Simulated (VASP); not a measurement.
# LaWO3 (R-3c) in VASP: single point with r2SCAN

Aim: the single point of LaWO3 with r2SCAN.

Program: VASP 6.6.1. These are calculated values, not measurements. Logs are shortened: lines on timing, memory, paths and dates and some standing lists are left out, and cuts for length are marked.

**1. The cell of the first run**

It takes space group R-3c (No. 167, trigonal). The conventional cell has a = 5.614 Å, b = 5.614 Å, c = 13.555 Å, α = 90.00°, β = 90.00°, γ = 120.00°. Within 2.6 Å of W (site symmetry -3) lie 6 O at 1.98 Å. Within 2.6 Å of O (site symmetry 2) lie 2 W at 1.98 Å. La (site symmetry 32) has 12 O at 2.77 to 2.84 Å and 8 W at 3.39 to 3.43 Å within 3.7 Å.

**2. Single point, r2SCAN**

File POSCAR:

```
LaWO3
1.0
    2.8067630000      1.6204830000      4.5183130000
   -2.8067630000      1.6204830000      4.5183130000
    0.0000000000     -3.2409770000      4.5183130000
W O La
2 6 2
Direct
    0.0000000000      0.0000000000      0.0000000000
    0.5000000000      0.5000000000      0.5000000000
    0.7435000000      0.7565000000      0.2500000000
    0.2500000000      0.7435000000      0.7565000000
    0.7565000000      0.2500000000      0.7435000000
    0.2565000000      0.2435000000      0.7500000000
    0.7500000000      0.2565000000      0.2435000000
    0.2435000000      0.7500000000      0.2565000000
    0.2500000000      0.2500000000      0.2500000000
    0.7500000000      0.7500000000      0.7500000000
```

File INCAR.step1:

```
PREC = Accurate ; ENCUT = 520
ISMEAR = -1 ; SIGMA = 0.1
LREAL = F ; LASPH = T
NELM = 80 ; NBANDS = 54
GGA = PE ; ALGO = Normal
EDIFF = 1E-4 ; LWAVE = T
LCHARG = F
```

File INCAR.step2:

```
PREC = Accurate ; ENCUT = 520
EDIFF = 1E-6 ; ISMEAR = -1
SIGMA = 0.1 ; LREAL = F
LASPH = T ; NELM = 80
ALGO = Normal ; ISIF = 2
LWAVE = F ; LCHARG = F
METAGGA = R2SCAN ; LMIXTAU = T
NBANDS = 54 ; ISTART = 1
```

File KPOINTS:

```
regular mesh
0
Gamma
  7 7 7
```

Potentials or basis: VASP PAW PBE potentials, release 64 (W_sv, O, La).

Command:

```console
cat potpaw_PBE.64/W_sv/POTCAR potpaw_PBE.64/O/POTCAR potpaw_PBE.64/La/POTCAR > POTCAR
cp INCAR.step1 INCAR
mpirun -np 1 vasp_std > vasp.out
cp INCAR.step2 INCAR
mpirun -np 1 vasp_std > vasp.out
```

OUTCAR:

```text
PREC = Accurate
   ENCUT = 520
   EDIFF = 1E-6
   ISMEAR = -1
   LREAL = F
   LASPH = T
   NELM = 80
   ISIF = 2
   METAGGA = R2SCAN
   ISTART = 1

 ion  position               nearest neighbor table
   1  0.000  0.000  0.000-   3 1.98   6 1.98   4 1.98   7 1.98   5 1.98   8 1.98   9 3.39  10 3.39
                            10 3.43  10 3.43   9 3.43   9 3.43  10 3.43   9 3.43
   2  0.500  0.500  0.500-   3 1.98   6 1.98   5 1.98   8 1.98   7 1.98   4 1.98   9 3.39  10 3.39
                             9 3.43   9 3.43  10 3.43  10 3.43   9 3.43  10 3.43
   3  0.743  0.757  0.250-   1 1.98   2 1.98   9 2.77  10 2.78  10 2.78
   4  0.250  0.743  0.757-   1 1.98   2 1.98   9 2.77  10 2.78  10 2.78
   5  0.757  0.250  0.743-   2 1.98   1 1.98   9 2.77  10 2.78  10 2.78
   6  0.257  0.243  0.750-   1 1.98   2 1.98  10 2.77   9 2.78   9 2.78
   7  0.750  0.257  0.243-   1 1.98   2 1.98  10 2.77   9 2.78   9 2.78
   8  0.243  0.750  0.257-   2 1.98   1 1.98  10 2.77   9 2.78   9 2.78
   9  0.250  0.250  0.250-   3 2.77   4 2.77   5 2.77   7 2.78   8 2.78   8 2.78   7 2.78   6 2.78
                             6 2.78   2 3.39   1 3.39   2 3.43   1 3.43   2 3.43   1 3.43   2 3.43
  10  0.750  0.750  0.750-   6 2.77   7 2.77   8 2.77   5 2.78   4 2.78   5 2.78   4 2.78   3 2.78
                             3 2.78   2 3.39   1 3.39   1 3.43   2 3.43   1 3.43   2 3.43   1 3.43

  LATTYP: Found a trigonal (rhomboedric) cell.
 ALAT       =     5.5604931688
 COS(alpha) =     0.4904160783

  Lattice vectors:

 A1 = (   2.8067630000,   1.6204830000,   4.5183130000)
 A2 = (  -2.8067630000,   1.6204830000,   4.5183130000)
 A3 = (   0.0000000000,  -3.2409770000,   4.5183130000)

Analysis of symmetry for initial positions (statically):
=====================================================================
 Subroutine PRICEL returns:
 Original cell was already a primitive cell.

 Routine SETGRP: Setting up the symmetry group for a
 trigonal (rhombohedral) supercell.

 Subroutine GETGRP returns: Found 12 space group operations
 (whereof  6 operations were pure point group operations)
 out of a pool of 12 trial point group operations.

The static configuration has the point symmetry S_6 .
 The point group associated with its full space group is D_3d.

Analysis of symmetry for dynamics (positions and initial velocities):
=====================================================================
 Subroutine PRICEL returns:
 Original cell was already a primitive cell.

 Routine SETGRP: Setting up the symmetry group for a
 trigonal (rhombohedral) supercell.

 Subroutine GETGRP returns: Found 12 space group operations
 (whereof  6 operations were pure point group operations)
 out of a pool of 12 trial point group operations.

The dynamic configuration has the point symmetry S_6 .
 The point group associated with its full space group is D_3d.

 Subroutine INISYM returns: Found 12 space group operations
 (whereof  6 operations are pure point group operations),
 and found     1 'primitive' translations

----------------------------------------------------------------------------------------

                                     Primitive cell

  volume of cell :     123.3045

  direct lattice vectors                    reciprocal lattice vectors
     2.806763000  1.620483000  4.518313000     0.178141154  0.102849761  0.073773931
    -2.806763000  1.620483000  4.518313000    -0.178141154  0.102849761  0.073773931
     0.000000000 -3.240977000  4.518313000     0.000000000 -0.205699522  0.073773680

  length of vectors
     5.560488833  5.560488833  5.560493169     0.218529030  0.218529030  0.218528830

  position of ions in fractional coordinates (direct lattice)
     0.000000000  0.000000000  0.000000000
     0.500000000  0.500000000  0.500000000
     0.743500000  0.756500000  0.250000000
     0.250000000  0.743500000  0.756500000
     0.756500000  0.250000000  0.743500000
     0.256500000  0.243500000  0.750000000
     0.750000000  0.256500000  0.243500000
     0.243500000  0.750000000  0.256500000
     0.250000000  0.250000000  0.250000000
     0.750000000  0.750000000  0.750000000

  ion indices of the primitive-cell ions
   primitive index   ion index
                 1           1
                 2           2
                 3           3
                 4           4
                 5           5
                 6           6
                 7           7
                 8           8
                 9           9
                10          10

----------------------------------------------------------------------------------------

 KPOINTS: regular mesh

Automatic generation of k-mesh.
 Grid dimensions read from file:
 generate k-points for:    7    7    7

 Generating k-lattice:

  Cartesian coordinates                     Fractional coordinates (reciprocal lattice)
     0.025448736  0.014692823  0.010539133     0.142857143  0.000000000  0.000000000
    -0.025448736  0.014692823  0.010539133     0.000000000  0.142857143  0.000000000
     0.000000000 -0.029385646  0.010539097     0.000000000  0.000000000  0.142857143

  Length of vectors
     0.031218433  0.031218433  0.031218404

  Shift w.r.t. Gamma in fractional coordinates (k-lattice)
     0.000000000  0.000000000  0.000000000

 Subroutine IBZKPT returns following result:
 ===========================================

 Found     44 irreducible k-points:

 Following reciprocal coordinates:
            Coordinates               Weight
  0.000000  0.000000  0.000000      1.000000
  0.142857  0.000000  0.000000      6.000000
  0.285714 -0.000000  0.000000      6.000000
  0.428571 -0.000000 -0.000000      6.000000
  0.142857  0.142857  0.000000      6.000000
  0.285714  0.142857  0.000000     12.000000
[... 16 lines left out ...]
  0.285714  0.285714  0.142857      6.000000
  0.428571  0.285714  0.142857     12.000000
 [... further k-points ...]
   k-points           NKPTS =     44   k-points in BZ     NKDIM =     44   number of bands    NBANDS=     54
   number of dos      NEDOS =    301   number of ions     NIONS =     10
   total plane-waves  NPLWV =  74088
   dimension x,y,z NGX =    42 NGY =   42 NGZ =   42
   dimension x,y,z NGXF=    84 NGYF=   84 NGZF=   84
   ions per type =               2   6   2
   NGX,Y,Z   is equivalent  to a cutoff of  12.56, 12.56, 12.56 a.u.
   NGXF,Y,Z  is equivalent  to a cutoff of  25.11, 25.11, 25.11 a.u.
 SYSTEM =  unknown system
   PREC   = accura    normal or accurate (medium, high low for compatibility)
   ISTART =      1    job   : 0-new  1-cont  2-samecut
   ICHARG =      0    charge: 1-file 2-atom 10-const
   ISPIN  =      1    spin polarized calculation?
   LNONCOLLINEAR =      F non collinear calculations
   LSORBIT =      F    spin-orbit coupling
   LASPH  =      T    aspherical Exc in radial PAW
   ENCUT  =  520.0 eV  38.22 Ry    6.18 a.u.  10.34 10.34 10.34*2*pi/ulx,y,z
   NELM   =     80;   NELMIN=  2; NELMDL=  0     # of ELM steps
   EDIFF  = 0.1E-05   stopping-criterion for ELM
   LREAL  =      F    real-space projection
   EDIFFG = 0.1E-04   stopping-criterion for IOM
   NSW    =      0    number of steps for IOM
   IBRION =     -1    ionic relax: 0-MD 1-quasi-New 2-CG
   NFREE  =      0    steps in history (QN), initial steepest desc. (CG)
   ISIF   =      2    stress and relaxation
   ISYM   =      2    0-nonsym 1-usesym 2-fastsym
   POTIM  = 0.5000    time-step for ionic-motion
   TEBEG  =    0.0;   TEEND  =   0.0 temperature during run
   PSTRESS=    0.0 pullay stress
   NELECT =      86.0000    total number of electrons
   NUPDOWN=      -1.0000    fix difference up-down
   EMIN   =  10.00;   EMAX   =-10.00  energy-range for DOS
   EFERMI =   0.00;   METHOD = LEGACY
   ISMEAR =    -1;   SIGMA  =   0.10  broadening in eV -4-tet -1-fermi 0-gaus
   EFERMI_NEDOS =   21; number of points for ismear=-14 and -15
   IALGO  =     38    algorithm
   IMIX   =      4    mixing-type and parameters
     AMIX     =   0.40;   BMIX     =  1.00
     AMIX_MAG =   1.60;   BMIX_MAG =  1.00
  volume/ion in A,a.u.               =      12.33        83.21
  Fermi-wavevector in a.u.,A,eV,Ry     =   1.451827  2.743554 28.678363  2.107800
  Thomas-Fermi vector in A             =   2.569279
   LORBIT       =      0    0 simple, 1 ext, 2 COOP (PROOUT), +10 PAW based schemes
   METAGGA = R2SCAN    functional components
   LHFCALC =     F    Hartree Fock is set to
   AEXX    =    0.0000 exact exchange contribution
   IVDW    =     0    specifies the selected vdW correction
   LEPSILON=     F    determine dielectric tensor
   LRPA    =     F    only Hartree local field effects (RPA)
 non-spin polarized calculation
  energy-cutoff  :      520.00
  volume of cell :      123.30
 maximum number of plane-waves:      3353
 NGX is ok and might be reduce to    42
   NGX = 21   NGY = 21   NGZ = 21

 number of electron      85.9999990 magnetization

 Free energy of the ion-electron system (eV)
  ---------------------------------------------------
  ext. energy  EPLUGINS =         0.00000000
  ---------------------------------------------------
  free energy    TOTEN  =      -222.44644703 eV

  energy without entropy =     -222.27075630  energy(sigma->0) =     -222.35860167

 E-fermi :  11.8574     XC(G=0): -12.7611

 val. band max:       11.8515215450   @ k =  -0.1429   0.1429   0.0000
 cond. band min:      11.8679177971   @ k =   0.2857   0.1429   0.1429
 fundamental gap:      0.0163962521
 Fermi energy:        11.8573540339

 k-point     1 :       0.0000    0.0000    0.0000
  band No.  band energies     occupation
      1     -65.8717      2.00000
      2     -65.8701      2.00000
      3     -29.7195      2.00000
      4     -29.7195      2.00000
      5     -29.6935      2.00000
      6     -29.6406      2.00000
[... 46 lines left out ...]
     53      13.2231      0.00000
     54      13.3562      0.00000

 k-point     2 :       0.1429    0.0000    0.0000
  band No.  band energies     occupation
      1     -65.8716      2.00000
      2     -65.8702      2.00000
      3     -29.7159      2.00000
      4     -29.7157      2.00000
      5     -29.6898      2.00000
      6     -29.6450      2.00000
[... 1246 lines left out ...]
 k-point    24 :       0.4286    0.2857    0.1429
  band No.  band energies     occupation
      1     -65.8713      2.00000
      2     -65.8705      2.00000
      3     -29.7185      2.00000
      4     -29.6970      2.00000
      5     -29.6884      2.00000
      6     -29.6564      2.00000
[... 46 lines left out ...]
     53      13.2952      0.00000
     54      13.3088      0.00000

 [... further k-points ...]
[... 5 lines left out ...]
  --------------------------------------------------------------------------------------
  -------------------------------------------------------------------------------------
  Total        8.0251868      8.0251996      8.0194404     -0.0000000     -0.0000065      0.0000000
  in kB      104.2766241    104.2767906    104.2019576     -0.0000000     -0.0000846      0.0000000
  external PRESSURE =     104.2517908 kB  Pullay stress =       0.0000000 kB

 VOLUME and BASIS-vectors are now :
 -----------------------------------------------------------------------------
  energy-cutoff  :      520.00
  volume of cell :      123.30
      direct lattice vectors                 reciprocal lattice vectors
     2.806763000  1.620483000  4.518313000     0.178141154  0.102849761  0.073773931
    -2.806763000  1.620483000  4.518313000    -0.178141154  0.102849761  0.073773931
     0.000000000 -3.240977000  4.518313000     0.000000000 -0.205699522  0.073773680

 POSITION                                       TOTAL-FORCE (eV/Angst)
 -----------------------------------------------------------------------------------
      0.00000      0.00000      0.00000         0.000000      0.000000      0.000000
      0.00000     -0.00001      6.77747         0.000000      0.000000      0.000000
     -0.03649      1.62048      7.90705        -0.038476     -0.000000     -0.000000
     -1.38514     -0.84185      7.90705         0.019238     -0.033321      0.000000
      1.42163     -0.77865      7.90705         0.019238      0.033321      0.000000
      0.03649     -1.62049      5.64789         0.038476     -0.000000      0.000000
      1.38514      0.84184      5.64789        -0.019238      0.033321      0.000000
     -1.42163      0.77864      5.64789        -0.019238     -0.033321      0.000000
      0.00000     -0.00000      3.38873        -0.000000     -0.000000      0.000000
      0.00000     -0.00001     10.16620        -0.000000     -0.000000      0.000000
 -----------------------------------------------------------------------------------
    total drift:                                0.000000      0.000000     -0.000000

  FREE ENERGIE OF THE ION-ELECTRON SYSTEM (eV)
  ---------------------------------------------------
  free  energy   TOTEN  =      -222.4464470320 eV

  energy  without entropy=     -222.2707563019  energy(sigma->0) =     -222.35860167
```

It took 17 min on 1 thread of Intel Xeon Platinum 8488C (Sapphire Rapids), shared host; peak memory 0.47 GiB.

Results:

| Item | Value |
| --- | --- |
| Free energy | -222.4464 eV |
| Pressure | 10.4 GPa |
| Largest force | 0.038 eV/Å |
| Band gap on the k mesh | zero (bands 43 and 44 overlap by 1.07 eV) |

Forces in eV/Å, atoms in the order of the input:
```
W    0.000  0.000  0.000
W    0.000  0.000  0.000
O   -0.038  0.000  0.000
O    0.019 -0.033  0.000
O    0.019  0.033  0.000
O    0.038  0.000  0.000
O   -0.019  0.033  0.000
O   -0.019 -0.033  0.000
La   0.000  0.000  0.000
La   0.000  0.000  0.000
```

Caveat: the cell stands under pressure; the PAW data sets were made with another functional, which shifts forces and pressure a little; spin-orbit coupling is left out, which moves the levels of the heavy elements.
